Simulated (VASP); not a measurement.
All values below come from PBEsol GGA, VASP's PBE PAW potentials (set 64) (plane waves; VASP 6.6.1).

A VASP calculation is set up with these files.

File POSCAR:
```
PdF4
1
    0.0000000000     4.6880320816     2.9079007482
    4.5925785492     0.0000000000     2.9079007482
    4.5925785492     4.6880320816     0.0000000000
Pd F
2 8
Direct
  0.2735646068   0.2735646068   0.7264353932
  0.5235646068   0.5235646068   0.9764353932
  0.7095897652   0.7421994086   0.9854439101
  0.7421994086   0.7095897652   0.5627669161
  0.6872330839   0.2645560899   0.5078005914
  0.2645560899   0.6872330839   0.5404102348
  0.7880744206   0.2095717990   0.0164127799
  0.2095717990   0.7880744206   0.9859410007
  0.2640589993   0.2335872201   0.0404282010
  0.2335872201   0.2640589993   0.4619255794
```

### INCAR
```
# general
SYSTEM    =  PdF4
PREC      =  Accurate
ENCUT     =  520
LREAL     =  .FALSE.
LASPH     =  .TRUE.

# electronic loop
EDIFF     =  1E-7
NELM      =  100
ALGO      =  Normal
LMAXMIX   =  4

# smearing
ISMEAR    =  0
SIGMA     =  0.01

# functional
GGA       =  PS

# ions
ISIF      =  2

# output
LWAVE     =  .FALSE.
LCHARG    =  .FALSE.

# other
LCALCPOL  =  .TRUE.
DIPOL     =  0.123 0.137 0.151
```

### KPOINTS
```
Regular mesh
0
Gamma
6 6 6
```

POTCAR, in this order: Pd F (PBE.64 set). Program: vasp_std.

Output of the run:

File OSZICAR:
```
       N       E                     dE             d eps       ncg     rms          rms(c)
DAV:   1     0.606185920949E+03    0.60619E+03   -0.44553E+04  4140   0.166E+03
DAV:   2    -0.141926070055E+02   -0.62038E+03   -0.59691E+03  4721   0.401E+02
DAV:   3    -0.514100925380E+02   -0.37217E+02   -0.36975E+02  4530   0.105E+02
DAV:   4    -0.517996129453E+02   -0.38952E+00   -0.38921E+00  4634   0.116E+01
DAV:   5    -0.518046667903E+02   -0.50538E-02   -0.50530E-02  4526   0.126E+00    0.451E+01
DAV:   6    -0.412790197208E+02    0.10526E+02   -0.50243E+01  4405   0.593E+01    0.298E+01
DAV:   7    -0.393172871229E+02    0.19617E+01   -0.94678E+00  4420   0.345E+01    0.150E+01
DAV:   8    -0.390517410320E+02    0.26555E+00   -0.21271E+00  4575   0.132E+01    0.568E+00
DAV:   9    -0.390298564476E+02    0.21885E-01   -0.16957E-01  4485   0.315E+00    0.166E+00
DAV:  10    -0.390137587720E+02    0.16098E-01   -0.34384E-02  4510   0.155E+00    0.671E-01
DAV:  11    -0.390125744891E+02    0.11843E-02   -0.99240E-03  4540   0.705E-01    0.136E-01
DAV:  12    -0.390124085709E+02    0.16592E-03   -0.77873E-04  4600   0.263E-01    0.729E-02
DAV:  13    -0.390124126109E+02   -0.40400E-05   -0.18487E-04  4540   0.836E-02    0.368E-02
DAV:  14    -0.390124048354E+02    0.77755E-05   -0.29685E-05  4569   0.492E-02    0.128E-02
DAV:  15    -0.390124054527E+02   -0.61729E-06   -0.11407E-05  4515   0.190E-02    0.734E-03
DAV:  16    -0.390124050476E+02    0.40516E-06   -0.18810E-06  4535   0.799E-03    0.133E-03
DAV:  17    -0.390124050271E+02    0.20467E-07   -0.43045E-08  2490   0.203E-03
   1 F= -.39012405E+02 E0= -.39012405E+02  d E =-.211320E-38
```

File OUTCAR:
```
------------------------ aborting loop because EDIFF is reached ----------------------------------------
  FORCE on cell =-STRESS in cart. coord.  units (eV):
  Direction    XX          YY          ZZ          XY          YZ          ZX
  --------------------------------------------------------------------------------------
  Total        2.5603459      2.8545704     -0.6459123      0.0000000      0.0000000      0.0000000
  in kB       32.7606484     36.5253678     -8.2647051      0.0000000      0.0000000      0.0000000
  external PRESSURE =      20.3404370 kB  Pullay stress =       0.0000000 kB
  volume of cell :      125.22
      direct lattice vectors                 reciprocal lattice vectors
     0.000000000  4.688032082  2.907900748    -0.108871301  0.106654560  0.171945346
     4.592578549  0.000000000  2.907900748     0.108871301 -0.106654560  0.171945346
     4.592578549  4.688032082  0.000000000     0.108871301  0.106654560 -0.171945346
 POSITION                                       TOTAL-FORCE (eV/Angst)
 -----------------------------------------------------------------------------------
      4.59258      4.68803      1.59100         0.000000      0.000000     -2.958099
      6.88887      7.03205      3.04495        -0.000000      0.000000     -2.958099
      7.93434      7.94637      4.22166         0.341857      0.285835      0.620913
      5.84340      6.11772      4.22166        -0.341857     -0.285835      0.620913
      3.54711      5.60236      2.76771        -0.341857      0.285835      0.620913
      5.63805      3.77371      2.76771         0.341857     -0.285835      0.620913
      1.03785      3.77146      2.90106        -0.623821      0.613834      0.858136
      8.14731      5.60460      2.90106         0.623821     -0.613834      0.858136
      1.25844      1.42745      1.44711         0.623821      0.613834      0.858136
      3.33414      3.26059      1.44711        -0.623821     -0.613834      0.858136
 -----------------------------------------------------------------------------------
    total drift:                                0.000007      0.000011      0.000515
  FREE ENERGIE OF THE ION-ELECTRON SYSTEM (eV)
  ---------------------------------------------------
  free  energy   TOTEN  =       -39.0124050271 eV

  energy  without entropy=      -39.0124050271  energy(sigma->0) =      -39.01240503

            Ionic dipole moment: p[ion]=(   -13.26337    -8.55097   -15.21770 ) |e| Angst

 Total electronic dipole moment: p[elc]=(     4.59258     4.68803     1.41246 ) |e| Angst
```
(Selected blocks of OUTCAR.)

The structure comes from a computed database's PdF4 entry (Fdd2); how it stands against other phases isn't given here. It was relaxed first.
